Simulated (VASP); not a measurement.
A convergence study with VASP on ZrN (rock salt): a few settings are varied, all else stays as given below, so the limit is that of these other settings. The cell's lengths are 1 % over those of the tabulated start and one atom is moved, so it is off equilibrium.

```xyz
2
Lattice="0.0000 2.3129 2.3129 2.3129 0.0000 2.3129 2.3129 2.3129 0.0000" Properties=species:S:1:pos:R:3 pbc="T T T"
Zr     0.0000     0.0000     0.0000
N      2.3735     2.3129     2.3129
```

These are PBE GGA, VASP's PBE PAW potentials (set 64) (plane waves; VASP) values and carry that method's errors. The last row used: 900 eV cut-off, 11×11×11 Γ-centred mesh, first-order Methfessel-Paxton smearing of 0.10 eV, potentials Zr_sv N_h.

Energies of different potentials or hybrids have different zeros.

| setting | E (eV/atom) | pressure (GPa) | plane waves |
|---|---|---|---|
| ENCUT = 300, POTCAR Zr_sv N | -10.1711 | -21.48 | 303 |
| ENCUT = 520, POTCAR Zr_sv N | -10.1704 | -4.17 | 677 |
| ENCUT = 900, POTCAR Zr_sv N | -10.1739 | -4.06 | 1536 |
| ENCUT = 300, POTCAR Zr_sv N_s | -10.1709 | -5.34 | 303 |
| ENCUT = 400, POTCAR Zr_sv N_s | -10.1718 | -4.35 | 462 |
| ENCUT = 520, POTCAR Zr_sv N_s | -10.1743 | -4.20 | 677 |
| ENCUT = 700, POTCAR Zr_sv N_s | ___ | -4.06 | 1049 |
| ENCUT = 900, POTCAR Zr_sv N_s | ___ | -4.06 | 1536 |
| ENCUT = 300, POTCAR Zr_sv N_h | -9.8556 | -71.38 | 303 |
| ENCUT = 400, POTCAR Zr_sv N_h | -9.9403 | -48.30 | 462 |
| ENCUT = 520, POTCAR Zr_sv N_h | -10.1007 | -24.03 | 677 |
| ENCUT = 700, POTCAR Zr_sv N_h | -10.1669 | -7.92 | 1049 |
| ENCUT = 900, POTCAR Zr_sv N_h | -10.1745 | -4.31 | 1536 |

Question: What belongs in the gaps?

Answer: 
- ENCUT = 700, POTCAR Zr_sv N_s, E (eV/atom): -10.1748
- ENCUT = 900, POTCAR Zr_sv N_s, E (eV/atom): -10.1749

Left out are rungs that failed or repeat a setting and relaxations that didn't move; long series are thinned to 24 rows.

The compound is ZrN in the rock salt structure. The cell was not relaxed at this level, it is distorted from the ideal structure. The electron count is odd and the run is not spin-polarised, which forces a metal.
